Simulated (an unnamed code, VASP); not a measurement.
**Cross-check of WSe2 between VASP and the unnamed code**

One calculation is typed for both programs; each brings its own data sets. How far apart do they land? The cell is taken from a series of runs on this material, whose earlier steps may have relaxed, scaled, displaced or heated it; both programs get it as it stands.

Calculated with the unnamed code; plane waves, with VASP 6.6.1 beside it; PBEsol with D3(BJ).

### 1. Set-up

The cell holds 3 atoms: 1 W and 2 Se. Its edges and angles: a = 3.240 Å, b = 3.240 Å, c = 30.480 Å, α = 90.0°, β = 90.0°, γ = 120.0°. Vacuum lies along c.

Coordinates:

```
W Se
1.0
     3.24034    0.00000    0.00000
    -1.62017    2.80621    0.00000
     0.00000    0.00000   30.48004
W Se
1 2
Direct
  0.33333 0.66667 0.31726
  0.66667 0.33333 0.26212
  0.66667 0.33333 0.37240
```

### 2. VASP: zone-centre phonons, PBEsol with D3(BJ)

Second derivatives magnify differences that forces hide, and they need a tight electronic threshold.

Lines of VASP's logs that name or quote its potential files are left out.

Contents of INCAR:

```
SYSTEM = WSe2
PREC = Accurate
ENCUT = 600
EDIFF = 1E-08
NELM = 120
ISMEAR = 0
SIGMA = 0.01
LREAL = .FALSE.
ALGO = Normal
GGA = PS
IVDW = 12
NBANDS = 15
LASPH = .TRUE.
LORBIT = 11
LWAVE = .FALSE.
LCHARG = .FALSE.
ISIF = 2
IBRION = 6
NFREE = 2
POTIM = 0.015
NSW = 1
GGA_COMPAT = .FALSE.
EFERMI = MIDGAP
NELMDL = -8
KPAR = 2
```

Contents of POSCAR:

```
WSe2
1.0
    3.2403372902      0.0000000000      0.0000000000
   -1.6201686451      2.8062144101      0.0000000000
    0.0000000000      0.0000000000     30.4800360000
W Se
1 2
Direct
    0.3333333333      0.6666666667      0.3172568431
    0.6666666666      0.3333333334      0.2621153819
    0.6666666666      0.3333333334      0.3723983042
```

Contents of KPOINTS:

```
Automatic mesh
0
Gamma
9 9 1
0 0 0
```

PAW data sets: W and Se (PBE family, release 64).

Started as:

```
$ mpirun -np 2 vasp_std
```

Numbers of over 12 decimals in the logs are rounded to 6 here.

The program printed:

```text
[banner, memory and clock lines left out]
running    2 mpi-ranks, on    1 nodes
 distrk:  each k-point on    1 cores,    2 groups
 distr:  one band on    1 cores,    1 groups

 POSCAR found type information on POSCAR W Se
 POSCAR found :  2 types and       3 ions
|                                                                             |
|               ----> ADVICE to this user running VASP <----                  |
|                                                                             |
|     You enforced a specific xc type in the INCAR file but a different       |
|     [... a line on the potential file left out ...]
|     I HOPE YOU KNOW WHAT YOU ARE DOING!                                     |
|                                                                             |

 LDA part: xc-table for (Slater+PW92), standard interpolation
 POSCAR, INCAR and KPOINTS ok, starting setup
 FFT: planning ... GRIDC
 FFT: planning ... GRID_SOFT
 FFT: planning ... GRID
 WAVECAR not read
 entering main loop
       N       E                     dE             d eps       ncg     rms          rms(c)
DAV:   1     0.139616313591E+03    0.13962E+03   -0.60750E+03   360   0.946E+02
DAV:   2    -0.691130935575E+01   -0.14653E+03   -0.13664E+03   621   0.158E+02
DAV:   3    -0.239537483417E+02   -0.17042E+02   -0.16913E+02   486   0.689E+01
DAV:   4    -0.243012839189E+02   -0.34754E+00   -0.34561E+00   502   0.122E+01
DAV:   5    -0.243074873000E+02   -0.62034E-02   -0.62009E-02   458   0.147E+00
DAV:   6    -0.243076589784E+02   -0.17168E-03   -0.17167E-03   480   0.251E-01
DAV:   7    -0.243076653964E+02   -0.64181E-05   -0.64179E-05   508   0.426E-02
DAV:   8    -0.243076656887E+02   -0.29228E-06   -0.29221E-06   495   0.844E-03    0.236E+01
DAV:   9    -0.235371032850E+02    0.77056E+00   -0.19768E+00   540   0.993E+00    0.961E+00
DAV:  10    -0.233935494186E+02    0.14355E+00   -0.11602E+00   437   0.785E+00    0.514E+00
DAV:  11    -0.232956047262E+02    0.97945E-01   -0.19146E-01   430   0.370E+00    0.401E-01
DAV:  12    -0.232956420112E+02   -0.37285E-04   -0.29573E-02   500   0.111E+00    0.231E-01
DAV:  13    -0.232943515686E+02    0.12904E-02   -0.26180E-03   486   0.364E-01    0.127E-01
DAV:  14    -0.232943280394E+02    0.23529E-04   -0.26299E-04   479   0.112E-01    0.772E-02
[...]
DAV:  22    -0.232949832568E+02   -0.90924E-05   -0.27200E-07   458   0.177E-03    0.656E-04
DAV:  23    -0.232949902005E+02   -0.69437E-05   -0.29269E-07   430   0.163E-03    0.688E-04
DAV:  24    -0.232949921769E+02   -0.19765E-05   -0.37562E-08   454   0.900E-04    0.415E-04
DAV:  25    -0.232949933383E+02   -0.11613E-05   -0.15485E-08   388   0.399E-04    0.209E-04
DAV:  26    -0.232949938561E+02   -0.51780E-06   -0.45469E-09   379   0.207E-04    0.220E-04
DAV:  27    -0.232949939624E+02   -0.10637E-06    0.21513E-10   397   0.132E-04    0.107E-04
DAV:  28    -0.232949940215E+02   -0.59103E-07    0.65048E-11   292   0.108E-04    0.208E-05
DAV:  29    -0.232949940265E+02   -0.49915E-08    0.59515E-10   376   0.606E-05
   1 F= -.24170776E+02 E0= -.24170776E+02  d E =0.000000E+00
[... from here on, the cycles between the ionic steps are left out ...]
   2 F= -.24168576E+02 E0= -.24168576E+02  d E =0.000000E+00
   4 F= -.24167331E+02 E0= -.24167331E+02  d E =0.000000E+00
   5 F= -.24167330E+02 E0= -.24167330E+02  d E =0.000000E+00
   6 F= -.24169723E+02 E0= -.24169723E+02  d E =0.000000E+00
   7 F= -.24169723E+02 E0= -.24169723E+02  d E =0.000000E+00
   8 F= -.24169035E+02 E0= -.24169035E+02  d E =0.000000E+00
 Finite differences progress:
  Degree of freedom:   4/  4
  Displacement:        1/  2
  Total:               7/  8
 bond charge predicted
       N       E                     dE             d eps       ncg     rms          rms(c)
DAV:   1    -0.232916505380E+02    0.65570E-03   -0.73758E-01   367   0.481E+00    0.440E-01
DAV:   2    -0.232939848438E+02   -0.23343E-02   -0.31326E-02   479   0.120E+00    0.394E-01
DAV:   3    -0.232939404673E+02    0.44377E-04   -0.38875E-04   479   0.144E-01    0.276E-01
DAV:   4    -0.232938860346E+02    0.54433E-04   -0.15147E-04   486   0.806E-02    0.736E-02
DAV:   5    -0.232938766127E+02    0.94219E-05   -0.33248E-05   479   0.425E-02    0.109E-02
DAV:   6    -0.232938748627E+02    0.17500E-05   -0.49796E-06   507   0.179E-02    0.875E-03
DAV:   7    -0.232938737020E+02    0.11607E-05   -0.31085E-06   472   0.924E-03    0.411E-03
DAV:   8    -0.232938742124E+02   -0.51033E-06   -0.33996E-07   458   0.411E-03    0.120E-03
DAV:   9    -0.232938745565E+02   -0.34410E-06   -0.85832E-08   444   0.159E-03    0.489E-04
DAV:  10    -0.232938753360E+02   -0.77958E-06   -0.78125E-08   430   0.108E-03    0.445E-04
DAV:  11    -0.232938760844E+02   -0.74841E-06   -0.50767E-08   437   0.780E-04    0.250E-04
DAV:  12    -0.232938766753E+02   -0.59090E-06   -0.21849E-08   389   0.455E-04    0.153E-04
DAV:  13    -0.232938770329E+02   -0.35751E-06   -0.93872E-09   366   0.255E-04    0.811E-05
DAV:  14    -0.232938773800E+02   -0.34719E-06   -0.10496E-08   388   0.234E-04    0.874E-05
DAV:  15    -0.232938775131E+02   -0.13308E-06   -0.11179E-09   383   0.111E-04    0.264E-05
DAV:  16    -0.232938775665E+02   -0.53334E-07   -0.10256E-10   376   0.631E-05    0.506E-05
DAV:  17    -0.232938775907E+02   -0.24261E-07    0.52849E-10   355   0.339E-05    0.150E-05
DAV:  18    -0.232938776127E+02   -0.21988E-07    0.51523E-10   369   0.307E-05    0.857E-06
DAV:  19    -0.232938776227E+02   -0.10029E-07    0.63695E-10   369   0.186E-05    0.873E-06
DAV:  20    -0.232938776283E+02   -0.55463E-08    0.65820E-10   355   0.141E-05
   9 F= -.24168706E+02 E0= -.24168706E+02  d E =0.000000E+00
 Finite differences progress:
  Degree of freedom:   4/  4
  Displacement:        2/  2
  Total:               8/  8
```

From OUTCAR (step 2):

```text
ion  position               nearest neighbor table
   1  0.333  0.667  0.317-   3 2.51   3 2.51   3 2.51   2 2.51   2 2.51   2 2.51
   2  0.667  0.333  0.262-   1 2.51   1 2.51   1 2.51
   3  0.667  0.333  0.372-   1 2.51   1 2.51   1 2.51

  LATTYP: Found a hexagonal cell.
 ALAT       =     3.2403372902
 C/A-ratio  =     9.4064392902

 Subroutine GETGRP returns: Found 12 space group operations
 (whereof  6 operations were pure point group operations)

The static configuration has the point symmetry C_3v.
 The point group associated with its full space group is D_3h.

 Found     12 irreducible k-points:

   k-points           NKPTS =     12   k-points in BZ     NKDIM =     12   number of bands    NBANDS=     15

   dimension x,y,z NGX =    28 NGY =   28 NGZ =  250
   dimension x,y,z NGXF=    56 NGYF=   56 NGZF=  500

   ENCUT  =  600.0 eV  44.10 Ry    6.64 a.u.   6.47  6.47 60.88*2*pi/ulx,y,z

   NELECT =      18.0000    total number of electrons

 k-points in reciprocal lattice and weights: Automatic mesh
   0.00000000  0.00000000  0.00000000       0.012
   0.11111111 -0.00000000  0.00000000       0.074
   0.22222222 -0.00000000  0.00000000       0.074
   0.33333333 -0.00000000  0.00000000       0.074
   0.44444444 -0.00000000  0.00000000       0.074
   0.11111111  0.11111111  0.00000000       0.074
   0.22222222  0.11111111  0.00000000       0.148
   0.33333333  0.11111111  0.00000000       0.148
   0.44444444  0.11111111  0.00000000       0.074
   0.22222222  0.22222222  0.00000000       0.074
   0.33333333  0.22222222  0.00000000       0.148
   0.33333333  0.33333333  0.00000000       0.025

 Edisp (eV)   -0.87673

 average (electrostatic) potential at core
       1 -48.2038       2 -60.9553       3 -60.9576

 E-fermi :  -2.0635

 k-point     1 :       0.0000    0.0000    0.0000
  band No.  band energies     occupation
    ...
      5      -5.1714      2.00000
      6      -5.1714      2.00000
      7      -3.9878      2.00000
      8      -3.9878      2.00000
      9      -3.4661      2.00000
     10       0.2356      0.00000
     11       0.2356      0.00000
     12       0.3987      0.00000
     13       0.3987      0.00000
     14       1.5129      0.00000
    ...

 k-point     2 :       0.1111   -0.0000    0.0000
  band No.  band energies     occupation
    ...
      5      -5.6262      2.00000
      6      -4.9786      2.00000
      7      -4.3061      2.00000
      8      -4.0396      2.00000
      9      -3.4994      2.00000
     10      -0.3782      0.00000
     11      -0.1529      0.00000
     12       0.1452      0.00000
     13       0.5473      0.00000
     14       1.9565      0.00000
    ...

 k-point     3 :       0.2222   -0.0000    0.0000
  band No.  band energies     occupation
    ...
      5      -6.4211      2.00000
      6      -4.9484      2.00000
      7      -4.5092      2.00000
      8      -4.4813      2.00000
      9      -3.8307      2.00000
     10      -1.0218      0.00000
     11      -0.2973      0.00000
     12      -0.1574      0.00000
     13       1.0947      0.00000
     14       2.6065      0.00000
    ...

 Edisp (eV)   -0.87483

  Total      -0.25767    -0.25767    -0.50882     0.00000     0.00000     0.00000
  in kB      -1.48955    -1.48955    -2.94135     0.00000     0.00000     0.00000
  external pressure =       -1.97 kB  Pullay stress =        0.00 kB

  energy-cutoff  :      600.00
  volume of cell :      277.16
      direct lattice vectors                 reciprocal lattice vectors
     3.240337290  0.000000000  0.000000000     0.308609848  0.178175979  0.000000000
    -1.620168645  2.806214410  0.000000000     0.000000000  0.356351958  0.000000000
     0.000000000  0.000000000 30.480036000     0.000000000  0.000000000  0.032808360

 POSITION                                       TOTAL-FORCE (eV/Angst)
 -----------------------------------------------------------------------------------
     -0.00000      1.87081      9.67000         0.000000      0.000000     -0.225407
      1.62017      0.93540      7.97429        -0.000000     -0.000000      0.261025
      1.62017      0.93540     11.35071         0.000000     -0.000000     -0.035618
 -----------------------------------------------------------------------------------
    total drift:                                0.000000     -0.000000      0.000029

  FREE ENERGIE OF THE ION-ELECTRON SYSTEM (eV)
  ---------------------------------------------------
  free  energy   TOTEN  =       -24.1687064799 eV

  energy  without entropy=      -24.1687064799  energy(sigma->0) =      -24.16870648

 Eigenvectors and eigenvalues of the dynamical matrix
 ----------------------------------------------------

   1 f  =    9.386780 THz    58.978878 2PiTHz  313.109277 cm-1    38.820585 meV
             X         Y         Z           dx          dy          dz
     -0.000000  1.870810  9.670000    -0.000000    0.000000   -0.679718
      1.620169  0.935405  7.989286    -0.000000   -0.000000    0.518644
      1.620169  0.935405 11.350714    -0.000000   -0.000000    0.518644

   2 f  =    7.576870 THz    47.606878 2PiTHz  252.737179 cm-1    31.335402 meV
             X         Y         Z           dx          dy          dz
     -0.000000  1.870810  9.670000    -0.000000    0.000000   -0.000000
      1.620169  0.935405  7.989286     0.000000   -0.000000    0.707107
      1.620169  0.935405 11.350714    -0.000000   -0.000000   -0.707107

   3 f  =    7.504747 THz    47.153718 2PiTHz  250.331426 cm-1    31.037127 meV
             X         Y         Z           dx          dy          dz
     -0.000000  1.870810  9.670000    -0.679769    0.000001    0.000000
      1.620169  0.935405  7.989286     0.518611   -0.000001   -0.000000
      1.620169  0.935405 11.350714     0.518611   -0.000001    0.000000

   4 f  =    7.504747 THz    47.153718 2PiTHz  250.331426 cm-1    31.037127 meV
             X         Y         Z           dx          dy          dz
     -0.000000  1.870810  9.670000     0.000001    0.679769    0.000000
      1.620169  0.935405  7.989286    -0.000001   -0.518611   -0.000000
      1.620169  0.935405 11.350714    -0.000001   -0.518611   -0.000000

   5 f  =    5.267425 THz    33.096205 2PiTHz  175.702374 cm-1    21.784308 meV
             X         Y         Z           dx          dy          dz
     -0.000000  1.870810  9.670000    -0.000000    0.000000   -0.000000
      1.620169  0.935405  7.989286    -0.707107    0.000008   -0.000000
      1.620169  0.935405 11.350714     0.707107   -0.000008   -0.000000

   6 f  =    5.267425 THz    33.096205 2PiTHz  175.702374 cm-1    21.784308 meV
             X         Y         Z           dx          dy          dz
     -0.000000  1.870810  9.670000    -0.000000    0.000000    0.000000
      1.620169  0.935405  7.989286    -0.000008   -0.707107    0.000000
      1.620169  0.935405 11.350714     0.000008    0.707107    0.000000

   7 f/i=    0.000158 THz     0.000994 2PiTHz    0.005279 cm-1     0.000655 meV
             X         Y         Z           dx          dy          dz
     -0.000000  1.870810  9.670000     0.731671    0.050707   -0.000000
      1.620169  0.935405  7.989286     0.479519    0.033232   -0.000000
      1.620169  0.935405 11.350714     0.479519    0.033232   -0.000000

   8 f/i=    0.000158 THz     0.000994 2PiTHz    0.005279 cm-1     0.000655 meV
             X         Y         Z           dx          dy          dz
     -0.000000  1.870810  9.670000     0.050707   -0.731671   -0.000000
      1.620169  0.935405  7.989286     0.033232   -0.479519   -0.000000
      1.620169  0.935405 11.350714     0.033232   -0.479519   -0.000000

   9 f/i=    0.000462 THz     0.002900 2PiTHz    0.015397 cm-1     0.001909 meV
             X         Y         Z           dx          dy          dz
     -0.000000  1.870810  9.670000    -0.000000    0.000000   -0.733474
      1.620169  0.935405  7.989286    -0.000000    0.000000   -0.480633
      1.620169  0.935405 11.350714    -0.000000    0.000000   -0.480633

 ELASTIC MODULI CONTR FROM IONIC RELAXATION (kBar)
 Direction    XX          YY          ZZ          XY          YZ          ZX
 --------------------------------------------------------------------------------
 XX        -106.1344    -69.5133   -230.6384      0.0000     -0.0000     -0.0000
 YY         -69.5133   -106.1344   -230.6384      0.0000      0.0000     -0.0000
 ZZ        -230.6384   -230.6384   -605.6907      0.0000      0.0000     -0.0000
 XY           0.0000      0.0000      0.0000    -18.3105      0.0000      0.0000
 YZ          -0.0000      0.0000      0.0000      0.0000   -292.9895     -0.0000
 ZX          -0.0000     -0.0000     -0.0000      0.0000     -0.0000   -292.9892
 --------------------------------------------------------------------------------

 total charge
# of ion       s       p       d       tot
------------------------------------------
    1        0.541   0.643   4.246   5.430
    2        1.476   2.353   0.072   3.901
    3        1.476   2.353   0.072   3.901
--------------------------------------------------
tot          3.492   5.349   4.390  13.232

[... 3 further parts left out ...]
```

CONTCAR:

```
WSe2
   1.00000000000000
     3.2403372901999998    0.0000000000000000    0.0000000000000000
    -1.6201686450999999    2.8062144100999999    0.0000000000000000
     0.0000000000000000    0.0000000000000000   30.4800359999999984
  W               Se
     1     2
Direct
     0.3333333332999970    0.6666666667000030    0.3172568430999974
     0.6666666666000013    0.3333333333999989    0.2616232564970014
     0.6666666666000012    0.3333333333999988    0.3723983041999972
```

This run has no spin polarisation, so a moment on W, if there is one, isn't seen. The data set W keeps the semicore shell frozen, which is cheaper and a little less accurate.

Levels, forces or a CONTCAR printed for this step are those of its last displaced cell, not of the structure at rest.

[end of part 1 of 2]

[Lines on the potential files, build, host, timing and source positions are cut from VASP's logs without a mark.]

[Logs are printed without paths, hosts, clocks, repeated set-up lines and the standing remarks that a program may print on its own settings, such as how far it seeks lower states.]

[Hosts, paths, dates, database ids (printed as entryN), source tags and the programs' standing remarks are cut or masked in the printed files.]

[VASP runs that did not converge can be left out without a line of their own.]
